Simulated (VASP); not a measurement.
All values below come from r2SCAN meta-GGA, VASP's PBE PAW potentials (set 64) (plane waves; VASP).

The input files of a VASP run:

File POSCAR:
```
TiS2
1
    1.7144330926    -2.9694856004    -0.0000000000
    1.7144330926     2.9694856004     0.0000000000
   -0.0000000000     0.0000000000     5.9084845725
Ti S
1 2
Direct
  0.0000000000   0.0000000000   0.0000000000
  0.3333330000   0.6666670000   0.2369800307
  0.6666670000   0.3333330000   0.7630199693
```

INCAR:
```
SYSTEM  =  TiS2
PREC  =  Accurate; ENCUT  =  400; LREAL  =  F
LASPH  =  T
EDIFF  =  1E-8; NELM  =  100; ALGO  =  Normal
LMAXMIX  =  4; LMIXTAU  =  T
ISMEAR  =  0; SIGMA  =  0.05
METAGGA  =  R2SCAN
IBRION  =  1; NSW  =  30; ISIF  =  2
EDIFFG  =  -0.001
LWAVE  =  F; LCHARG  =  F
```

File KPOINTS:
```
kpoints
0
G
  7 7 4
0 0 0
```

POTCAR, in this order: Ti_sv S (PBE.64 set). Program: vasp_std.

Task: What will the output report for the number of irreducible k-points (NKPTS), largest plane-wave count, number of space-group operations, FFT grid (NGX, NGY, NGZ)?

Result: 
The number of irreducible k-points (NKPTS) comes out as 28, the largest plane-wave count is 1123 and the number of space-group operations comes out as 12. The FFT grid (NGX, NGY, NGZ) is 24 × 24 × 40.

The compound is TiS2 in the 1T layered structure. It was relaxed first. The start is the result of an earlier pass.
